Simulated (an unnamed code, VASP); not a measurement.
# Cross-check of MnTeSe (1T-MnSeTe bilayer, like faces together) between VASP and the unnamed code, part 2 of 2

Aim: how closely do two programs agree when they are given the same cell, functional and k mesh? The structure shown is the end of the unnamed-code relaxation below.

VASP 6.6.1 and the unnamed code.

So far: Set-up; the unnamed code: relaxation, PBE with D3(BJ); VASP: single point, PBE with D3(BJ).

### 3. VASP: single point, PBE with D3(BJ) (continued)

Level of this step: PBE with D3(BJ), spin-polarised from a ferromagnetic start; plane waves and PAW (Te, Mn_pv, Se) (VASP).

Numbers of over 12 decimals in the logs are rounded to 6 here.

OUTCAR, selected parts (step 3):

```text
ion  position               nearest neighbor table
   1  0.667  0.333  0.410-   3 2.71   3 2.71   3 2.71
   2  0.000  0.000  0.590-   4 2.71   4 2.71   4 2.71
   3  0.000  0.000  0.445-   5 2.48   5 2.48   5 2.48   1 2.71   1 2.71   1 2.71
   4  0.333  0.667  0.555-   6 2.49   6 2.49   6 2.49   2 2.71   2 2.71   2 2.71
   5  0.333  0.667  0.472-   3 2.48   3 2.48   3 2.48
   6  0.667  0.333  0.528-   4 2.49   4 2.49   4 2.49

  LATTYP: Found a hexagonal cell.
 ALAT       =     3.6400685019
 C/A-ratio  =    13.4174713016

 Subroutine GETGRP returns: Found  6 space group operations
 (whereof  6 operations were pure point group operations)

The static configuration has the point symmetry C_3v.

 Found     19 irreducible k-points:

   k-points           NKPTS =     19   k-points in BZ     NKDIM =     19   number of bands    NBANDS=     38

   dimension x,y,z NGX =    24 NGY =   24 NGZ =  320
   dimension x,y,z NGXF=    48 NGYF=   48 NGZF=  640

   ENCUT  =  400.0 eV  29.40 Ry    5.42 a.u.   5.94  5.94 79.65*2*pi/ulx,y,z

   NELECT =      50.0000    total number of electrons

 k-points in reciprocal lattice and weights: Automatic mesh
   0.00000000  0.00000000  0.00000000       0.007
   0.08333333  0.00000000  0.00000000       0.042
   0.16666667  0.00000000  0.00000000       0.042
   0.25000000  0.00000000  0.00000000       0.042
   0.33333333 -0.00000000  0.00000000       0.042
   0.41666667 -0.00000000  0.00000000       0.042
   0.50000000  0.00000000  0.00000000       0.021
   0.08333333  0.08333333  0.00000000       0.042
   0.16666667  0.08333333  0.00000000       0.083
[...]
0.33333333  0.25000000  0.00000000       0.083
   0.33333333  0.33333333  0.00000000       0.014

 dipolmoment           0.000000      0.000000      0.000894 electrons x Angstroem

 average (electrostatic) potential at core
       1 -96.5336       2 -96.5156       3 -77.2729       4 -77.2593       5 -60.4710
       6 -60.4449

 E-fermi :  -1.9002

 spin component 1
 k-point     1 :       0.0000    0.0000    0.0000
  band No.  band energies     occupation
    ...
     20      -4.6304      1.00000
     21      -4.3669      1.00000
     22      -4.3613      1.00000
     23      -3.7470      1.00000
     24      -1.9403      0.69046
     25      -1.6687      0.00965
     26      -1.6687      0.00965
     27      -1.3837      0.00003
     28      -1.3837      0.00003
     29       0.0177      0.00000
    ...

 k-point     2 :       0.0833    0.0000    0.0000
  band No.  band energies     occupation
    ...
     20      -4.6601      1.00000
     21      -4.3350      1.00000
     22      -4.3283      1.00000
     23      -3.6064      1.00000
     24      -2.4844      0.99999
     25      -1.8464      0.25432
     26      -1.7806      0.08376
     27      -1.4791      0.00022
     28      -1.4733      0.00020
     29      -0.5277      0.00000
    ...

 k-point     3 :       0.1667    0.0000    0.0000
  band No.  band energies     occupation
    ...
     23      -3.3234      1.00000
     24      -3.1588      1.00000
     25      -2.7078      1.00000
     26      -2.0860      0.97623
     27      -1.9676      0.79371
     28      -1.7604      0.05751
     29      -1.4231      0.00007
     30      -1.0035      0.00000
     31      -0.3300      0.00000
     32      -0.1643      0.00000
    ...

 k-point     4 :       0.2500    0.0000    0.0000
  band No.  band energies     occupation
    ...
     25      -3.1210      1.00000
     26      -2.8188      1.00000
     27      -2.5147      1.00000
     28      -2.2057      0.99778
     29      -1.9579      0.76020
     30      -1.0398      0.00000
     31      -0.5432      0.00000
     32      -0.3067      0.00000
     33       2.7926      0.00000
     34       2.8154      0.00000
    ...

 k-point     5 :       0.3333   -0.0000    0.0000
  band No.  band energies     occupation
    ...
     24      -3.8755      1.00000
     25      -3.5657      1.00000
     26      -3.1916      1.00000
     27      -2.9775      1.00000
     28      -2.6957      1.00000
     29      -1.6538      0.00719
     30      -1.0804      0.00000
     31      -0.6886      0.00000
     32      -0.3999      0.00000
     33       2.3296      0.00000
    ...

 k-point     6 :       0.4167   -0.0000    0.0000
  band No.  band energies     occupation
    ...
     24      -4.1762      1.00000
     25      -3.8425      1.00000
     26      -3.4702      1.00000
     27      -3.3820      1.00000
     28      -3.1153      1.00000
     29      -1.3017      0.00001
     30      -1.0632      0.00000
     31      -0.7701      0.00000
     32      -0.4539      0.00000
     33       1.7977      0.00000
    ...

 Edisp (eV)   -2.28936

  Total      -0.23054    -0.23054    -0.18961    -0.00000     0.00000     0.00000
  in kB      -0.65906    -0.65906    -0.54205    -0.00000     0.00000     0.00000
  external pressure =       -0.62 kB  Pullay stress =        0.00 kB

  energy-cutoff  :      400.00
  volume of cell :      560.44
      direct lattice vectors                 reciprocal lattice vectors
     3.640068502  0.000000000  0.000000000     0.274720105  0.158609726  0.000000000
    -1.820034251  3.152391794  0.000000000     0.000000000  0.317219453  0.000000000
     0.000000000  0.000000000 48.840514660     0.000000000  0.000000000  0.020474805

 POSITION                                       TOTAL-FORCE (eV/Angst)
 -----------------------------------------------------------------------------------
      1.82003      1.05080     20.02814         0.000000      0.000000     -0.012592
      0.00000      0.00000     28.81438         0.000000     -0.000000      0.011316
      0.00000      0.00000     21.74497        -0.000000      0.000000     -0.000140
      0.00000      2.10159     27.09781        -0.000000     -0.000000      0.002291
      0.00000      2.10159     23.06455        -0.000000      0.000000      0.018195
      1.82003      1.05080     25.77169        -0.000000      0.000000     -0.019071
 -----------------------------------------------------------------------------------
    total drift:                               -0.000001      0.000000     -0.000694

  FREE ENERGIE OF THE ION-ELECTRON SYSTEM (eV)
  ---------------------------------------------------
  free  energy   TOTEN  =       -35.5640042956 eV

  energy  without entropy=      -35.5380881630  energy(sigma->0) =      -35.55104623

 vacuum level on the upper side and lower side of the slab         2.611         2.597

 total charge
# of ion       s       p       d       tot
------------------------------------------
    1        1.395   1.927   0.038   3.361
    2        1.395   1.928   0.038   3.361
    3        0.288   6.270   4.990  11.548
    4        0.288   6.269   4.986  11.543
    5        1.479   2.295   0.041   3.815
    6        1.480   2.297   0.039   3.816
--------------------------------------------------
tot          6.324  20.986  10.133  37.443

 magnetization (x)
# of ion       s       p       d       tot
------------------------------------------
    1        0.001  -0.124   0.001  -0.121
    2        0.001  -0.126   0.002  -0.124
    3        0.036   0.038   3.014   3.088
    4        0.036   0.038   3.054   3.128
    5        0.002  -0.100   0.007  -0.091
    6        0.004  -0.106   0.006  -0.096
--------------------------------------------------
tot          0.079  -0.380   6.085   5.784

[... 6 further parts left out ...]
```

The magnetic state follows from one typed start and may not be the lowest.

### 4. Side by side

Known differences besides the potentials themselves: VASP starts from the moments at which the unnamed code ended; the unnamed code cuts the interaction across the vacuum, VASP repeats the sheet with a dipole correction (LDIPOL); the data sets hold 94 valence electrons in the unnamed code (on its default PAW (the set named soft_2) files) and 50 in VASP; the cutoff is 420 eV in the unnamed code and 400 eV in VASP; site moments are counted in spheres of each program's own size. Total energies have different zeros and are not compared.

The two programs side by side:

```
          quantity  unnamed  VASP  difference
 total moment (μB)    5.94   5.93       +0.01
moment on Mn4 (μB)    3.04   3.13       -0.09
moment on Mn3 (μB)    3.00   3.09       -0.09
moment on Te2 (μB)   -0.11  -0.12       +0.02
moment on Te1 (μB)   -0.10  -0.12       +0.02
moment on Se6 (μB)   -0.08  -0.10       +0.01
moment on Se5 (μB)   -0.08  -0.09       +0.01
```

The largest component of a force difference here is 19 meV/Å. Where the cell holds vacuum, a pressure given here is an average over it and none of the material.

### 5. Results

```
difference in total moment (single point, PBE with D3(BJ)) : 0.0053 μB
r.m.s. force difference (single point, PBE with D3(BJ))    : 7.7 meV/Å
```

What this shows: The r.m.s. force difference is 7.7 meV/Å (single point, PBE with D3(BJ)), within the 12 meV/Å picked in this series as the mark of a large difference. The data sets hold unlike numbers of valence electrons (94 in the unnamed code and 50 in VASP), so part of the differences may come from the potentials. How closely two codes agree says nothing of how well the functional describes the real material.

Wall times of the underlying runs (MnTeSe, 6 atoms, k-mesh 12×12×1), on shared hosts:

| program | run | level | cutoff | hardware | wall time |
| --- | --- | --- | --- | --- | --- |
| VASP | SCF | PBE+D3(BJ), spin-polarised | 400 eV | 2 MPI ranks of Intel Xeon Platinum 8559C (Emerald Rapids) | not given |
| unnamed code | cell relaxation | PBE-D3(BJ), spin-polarised | 420 eV | 4 threads of Intel Xeon Platinum 8488C (Sapphire Rapids) | 6 min |

[Lines on the potential files, build, host, timing and source positions are cut from VASP's logs without a mark.]

[Logs are printed without paths, hosts, clocks, repeated set-up lines and the standing remarks that a program may print on its own settings, such as how far it seeks lower states.]

[Hosts, paths, dates, database ids (printed as entryN), source tags and the programs' standing remarks are cut or masked in the printed files.]

[VASP runs that did not converge can be left out without a line of their own.]
